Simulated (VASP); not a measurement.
The cell holds one ZrN (rock salt) (110) slab, with vacuum along c, ions free to move until forces fall under 0.03 eV/Å, no reconstruction beyond this cell, dipole correction on.

Here is the system:

```xyz
12
Lattice="3.2496 0.0000 0.0000 0.0000 4.5957 0.0000 0.0000 0.0000 24.8002" Properties=species:S:1:pos:R:3 pbc="T T T"
Zr     0.0000     0.0000     8.4794
Zr     1.6248     2.2978     9.8729
Zr     0.0000     0.0000    11.5588
Zr     1.6248     2.2978    13.2414
Zr     0.0000     0.0000    14.9273
Zr     1.6248     2.2978    16.3208
N      1.6248     0.0000     9.9350
N      0.0000     2.2978     8.4171
N      1.6248     0.0000    13.1997
N      0.0000     2.2978    11.6006
N      1.6248     0.0000    16.3831
N      0.0000     2.2978    14.8653
```

Level of theory: PBE GGA, VASP's PBE PAW potentials (set 64) (plane waves; VASP). Run with 450 eV cut-off, 9×6×1 Γ-centred mesh, first-order Methfessel-Paxton smearing of 0.10 eV, potentials Zr_sv N.

Slab and bulk use different k-meshes, so the surface energy is good to a few per cent at best.

Problem. Predict its surface energy, work function, band gap (on the k-mesh).

Solution. 
```
Quantity                                                    Result
------------------------  ----------------------------------------
surface energy                                          2.51 J/m^2
work function                                              2.79 eV
band gap (on the k-mesh)  none (metal, semimetal or under 0.01 eV)
```

The cell is a thin slab with vacuum, built from ZrN (rock salt): (110) face.
